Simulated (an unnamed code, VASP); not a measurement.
# Cross-check of Pt (321) between VASP and the unnamed code, part 2 of 2

Wanted: the spread between two codes on one cell, functional and k mesh. The cell is taken from a series of runs on this material, whose earlier steps may have relaxed, scaled, displaced or heated it; both programs get it as it stands.

VASP 6.6.1 and the unnamed code.

So far: The structure; VASP: single point, LDA.

**3. The unnamed code: single point, LDA**

Level of this step: the unnamed code beside VASP: Kohn-Sham DFT, plane waves, LDA (unnamed code).

The unnamed code runs on its default PAW (the set named soft_2) files.

The same cell, functional (in two slightly different forms), mesh and smearing now go to the unnamed code, which takes its cutoff from its data sets.

Input file input.yaml:

```yaml
crystal:
  lattice:
    - [4.8009998959, 0.0, 0.0]
    - [-1.6003332986, 5.9878989081, 0.0]
    - [0.0, 0.0, 28.0481367854]
  atoms:
    - { symbol: Pt, position: [0.8571428571, 0.5714285714, 0.285223937] }
    - { symbol: Pt, position: [0.2857142857, 0.3571428571, 0.3039001164] }
    - { symbol: Pt, position: [0.7142857143, 0.1428571429, 0.3225762958] }
    - { symbol: Pt, position: [0.1428571429, 0.9285714286, 0.3412524752] }
    - { symbol: Pt, position: [0.5714285714, 0.7142857143, 0.3599286546] }
    - { symbol: Pt, position: [0.0, 0.5, 0.378604834] }
    - { symbol: Pt, position: [0.4285714286, 0.2857142857, 0.3972810134] }
    - { symbol: Pt, position: [0.8571428571, 0.0714285714, 0.4159571927] }
    - { symbol: Pt, position: [0.2857142857, 0.8571428571, 0.4346333721] }
    - { symbol: Pt, position: [0.7142857143, 0.6428571429, 0.4533095515] }
    - { symbol: Pt, position: [0.1428571429, 0.4285714286, 0.4719857309] }
    - { symbol: Pt, position: [0.5714285714, 0.2142857143, 0.4906619103] }
    - { symbol: Pt, position: [0.0, 0.0, 0.5093380897] }
    - { symbol: Pt, position: [0.4285714286, 0.7857142857, 0.5280142691] }
    - { symbol: Pt, position: [0.8571428571, 0.5714285714, 0.5466904485] }
    - { symbol: Pt, position: [0.2857142857, 0.3571428571, 0.5653666279] }
    - { symbol: Pt, position: [0.7142857143, 0.1428571429, 0.5840428073] }
    - { symbol: Pt, position: [0.1428571429, 0.9285714286, 0.6027189866] }
    - { symbol: Pt, position: [0.5714285714, 0.7142857143, 0.621395166] }
    - { symbol: Pt, position: [0.0, 0.5, 0.6400713454] }
    - { symbol: Pt, position: [0.4285714286, 0.2857142857, 0.6587475248] }
    - { symbol: Pt, position: [0.8571428571, 0.0714285714, 0.6774237042] }
    - { symbol: Pt, position: [0.2857142857, 0.8571428571, 0.6960998836] }
    - { symbol: Pt, position: [0.7142857143, 0.6428571429, 0.714776063] }
hamiltonian:
  xc: lda
kpoints:
  mp_grid: { grid: [8, 6, 1] }
scf:
  occupations: { method: methfessel_paxton, width: 0.1 }
  convergence: { dr2_threshold: 1.0e-09 }
efield:
  axis: 3
  dipole_correction: true
output:
  write_potential: true
  write_density: true
  volumetric_format: npy
```

Run with:

```
$ dft run input.yaml --threads 8 --pin off --max-ram 24576MiB --backend cpu --events-out ev --progress --plain --runs-dir out
```

Numbers of over 12 decimals in the logs are rounded to 6 here.

What it wrote:

```text
Engine: dft, aarch64-unknown-linux-gnu
Pseudopotentials: kind: paw
Pseudopotential: Pt, paw, valence charge 18, recommended cutoff 420 eV (normal), Pt.paw
Functional definition: SPW92
  exchange = slater_x
  correlation = pw_c
Crystal: 24 atoms, lattice volume = 806.325 Å³
Basis set: ecut = 420 eV, 15741 PW (Γ)
Bands: 260, of which v1, the nominal top of the filled ones, is band 216 counted from 1 (215 counted from 0)
Symmetry: 1 space group operations
k-points: 26 of 48 (time reversal used)
Non-local potential: Pt, projectors of the file, l = 0: 3, l = 1: 2, l = 2: 2, l = 3: 1
PAW form: soft (Blöchl's): semilocal exchange-correlation on the pseudo side does not see the compensation charge
PAW frozen core: Pt, regenerated for the run's functional, and the local potential with it (the file was generated under x = pbe(κ = 0.804, μ = 0.219515), c = pbe(β = 0.066725))
PAW one-centre angular grid: Pt, 590 points (default); XC on 64 Gauss nodes
Initial density: superposition of atomic densities (neutral atoms: chi_scale 0, normalization atom), corrected by the library's trained network
Initial wavefunctions: pseudopotential atomic-orbital guess
Functional: x = slater, c = lda
SCF iter   1: F=—  HF=-293870.372927 eV  |F-HF|=—  |Δ(HF+E_count)|=         —  Δρ=1.52e-2  dr2=2.39e1  ethr=1.77e-3  p=-0.000 e·Å  D=-1.25e-12 V/Å  ΔV_dip=0.00 eV  dr2_dipole=3.40e-7  V_vac-E_F(+/−)=5.20/5.20 eV  ⟨swp⟩=7.5  Hψ=28387  notcnv=0  defer=409
efield: sawtooth ramp at fractional position 0.9500 (placed from the atoms, in the widest stretch of the axis that holds none; the zero of the levels goes with the place), width 0.1000; the density the first Hamiltonian is built on has a dipole p = -0.000 e·Å; the dipole correction subtracts the counter field D = -1.25e-12 V/Å, which shifts the + side's vacuum level by +0.00 eV against the − side's; the planar-averaged density in the ramp window peaks in size at 9.2e-6 e/Å³
preconditioner: auto → LDOS  [metal: Δε(μ)=0.002 eV  Ē_g=7.491 eV  σ=0.100 eV  W_gap=0.01  n_scr=200 (ndim 8)  ℏωp=20.3 eV  f_vac=0.501  D(μ)=54.75/eV (n_scr^D=592)  β→1.0]
SCF iter   2: F=—  HF=-293870.067350 eV  |F-HF|=—  |Δ(HF+E_count)|=   3.06e-1  S|Δr|=    0.00e0  Δρ=6.45e-3  dr2=1.86e0  ethr=1.77e-3  p=-0.000 e·Å  D=-8.60e-7 V/Å  ΔV_dip=0.00 eV  dr2_dipole=8.58e-8  V_vac-E_F(+/−)=5.65/5.65 eV  ⟨swp⟩=1.0  Hψ=7774  notcnv=0  defer=521
SCF iter   3: F=—  HF=-293870.043436 eV  |F-HF|=—  |Δ(HF+E_count)|=   2.39e-2  S|Δr|=    0.00e0  Δρ=3.36e-3  dr2=3.92e-1  ethr=4.30e-4  p=-0.000 e·Å  D=-1.81e-5 V/Å  ΔV_dip=0.00 eV  dr2_dipole=2.15e-6  V_vac-E_F(+/−)=5.62/5.62 eV  ⟨swp⟩=1.9  Hψ=7029  notcnv=0  defer=762
SCF iter   4: F=—  HF=-293870.018490 eV  |F-HF|=—  |Δ(HF+E_count)|=   2.49e-2  S|Δr|=    0.00e0  Δρ=6.03e-4  dr2=6.79e-3  ethr=9.07e-5  p=0.000 e·Å  D=6.55e-7 V/Å  ΔV_dip=-0.00 eV  dr2_dipole=2.04e-9  V_vac-E_F(+/−)=5.70/5.70 eV  ⟨swp⟩=1.8  Hψ=7624  notcnv=0  defer=762
SCF iter   5: F=—  HF=-293870.018594 eV  |F-HF|=—  |Δ(HF+E_count)|=   1.04e-4  S|Δr|=    0.00e0  Δρ=3.50e-4  dr2=1.93e-3  ethr=1.57e-6  p=-0.000 e·Å  D=-6.53e-6 V/Å  ΔV_dip=0.00 eV  dr2_dipole=2.03e-8  V_vac-E_F(+/−)=5.70/5.70 eV  ⟨swp⟩=3.2  Hψ=12649  notcnv=0  defer=762
SCF iter   6: F=—  HF=-293870.018450 eV  |F-HF|=—  |Δ(HF+E_count)|=   1.44e-4  S|Δr|=    0.00e0  Δρ=1.78e-4  dr2=7.31e-4  ethr=4.47e-7  p=-0.000 e·Å  D=-1.58e-7 V/Å  ΔV_dip=0.00 eV  dr2_dipole=6.67e-11  V_vac-E_F(+/−)=5.70/5.70 eV  ⟨swp⟩=2.0  Hψ=8525  notcnv=0  defer=762
SCF iter   7: F=—  HF=-293870.018439 eV  |F-HF|=—  |Δ(HF+E_count)|=   1.15e-5  S|Δr|=    0.00e0  Δρ=9.32e-5  dr2=1.38e-4  ethr=1.69e-7  p=-0.000 e·Å  D=-2.54e-7 V/Å  ΔV_dip=0.00 eV  dr2_dipole=1.05e-11  V_vac-E_F(+/−)=5.70/5.70 eV  ⟨swp⟩=2.3  Hψ=9143  notcnv=0  defer=762
SCF iter   8: F=—  HF=-293870.018427 eV  |F-HF|=—  |Δ(HF+E_count)|=   1.20e-5  S|Δr|=    0.00e0  Δρ=3.33e-5  dr2=1.69e-5  ethr=3.19e-8  p=0.000 e·Å  D=3.88e-7 V/Å  ΔV_dip=-0.00 eV  dr2_dipole=1.65e-11  V_vac-E_F(+/−)=5.70/5.70 eV  ⟨swp⟩=2.0  Hψ=8840  notcnv=0  defer=762
SCF iter   9: F=—  HF=-293870.019685 eV  |F-HF|=—  |Δ(HF+E_count)|=   1.26e-3  S|Δr|=    0.00e0  Δρ=1.52e-5  dr2=4.45e-6  ethr=3.91e-9  p=0.000 e·Å  D=2.24e-7 V/Å  ΔV_dip=-0.00 eV  dr2_dipole=1.48e-10  V_vac-E_F(+/−)=5.70/5.70 eV  ⟨swp⟩=2.0  Hψ=9641  notcnv=0  defer=582
SCF iter  10: F=—  HF=-293870.019686 eV  |F-HF|=—  |Δ(HF+E_count)|=   1.24e-6  S|Δr|=    0.00e0  Δρ=8.42e-6  dr2=1.45e-6  ethr=1.03e-9  p=0.000 e·Å  D=1.38e-7 V/Å  ΔV_dip=-0.00 eV  dr2_dipole=5.52e-12  V_vac-E_F(+/−)=5.70/5.70 eV  ⟨swp⟩=2.2  Hψ=8815  notcnv=0  defer=578
SCF iter  11: F=—  HF=-293870.019686 eV  |F-HF|=—  |Δ(HF+E_count)|=   1.70e-7  S|Δr|=    0.00e0  Δρ=5.09e-6  dr2=5.42e-7  ethr=3.36e-10  p=0.000 e·Å  D=4.15e-8 V/Å  ΔV_dip=-0.00 eV  dr2_dipole=1.73e-14  V_vac-E_F(+/−)=5.70/5.70 eV  ⟨swp⟩=2.0  Hψ=8361  notcnv=0  defer=578
[...]
k-point 1: bands = [... 212 lower, 7.0102, 7.0507, 7.0764, 7.1058, 7.1148, 7.1504, 7.2406, 7.3005, ... 40 higher]
  k-point 2: bands = [... 212 lower, 6.9791, 7.0811, 7.1142, 7.1826, 7.2150, 7.2707, 7.2913, 7.3080, ... 40 higher]
  k-point 25: bands = [... 212 lower, 7.0884, 7.0899, 7.1496, 7.1537, 7.1601, 7.1833, 7.3186, 7.3794, ... 40 higher]
```

The job ended after 3.9 min (8 threads of Arm Neoverse V1, shared host; peak memory 9.8 GiB).

In the SCF lines HF is the Harris–Foulkes energy and dr2 the Hartree energy of the density residual, in eV; the loop may stop once dr2 is under the threshold and the program's other checks hold. Hψ counts applications of the Hamiltonian.

**4. Differences**

Known differences besides the potentials themselves: the data sets hold 432 valence electrons in the unnamed code (on its default PAW (the set named soft_2) files) and 240 in VASP; the cutoff is 420 eV in the unnamed code and 400 eV in VASP; VASP's log shows a relativistic correction to its local exchange, the unnamed code's none. Total energies have different zeros and are not compared.

The two programs side by side:

```csv
quantity,unnamed code,VASP,difference
"work function, lower of the two faces (eV)",5.70,5.69,+0.01
"work function, higher of the two faces (eV)",5.70,5.69,+0.01
```

Where the cell holds vacuum, a pressure given here is an average over it and none of the material.

**5. Results**

| Property | Result |
| --- | --- |
| difference in work function, lower of the two faces (single point, LDA) | 0.0085 eV |

The difference in work function, lower of the two faces is 0.0085 eV (single point, LDA). The data sets hold unlike numbers of valence electrons (432 in the unnamed code and 240 in VASP), so part of the differences may come from the potentials. Such differences can come from data sets, numerical settings and the points named under the comparisons, not from the functional's error against experiment.

[Lines on the potential files, build, host, timing and source positions are cut from VASP's logs without a mark.]

[Logs are printed without paths, hosts, clocks, repeated set-up lines and the standing remarks that a program may print on its own settings, such as how far it seeks lower states.]

[Hosts, paths, dates, database ids (printed as entryN), source tags and the programs' standing remarks are cut or masked in the printed files.]

[VASP runs that did not converge can be left out without a line of their own.]
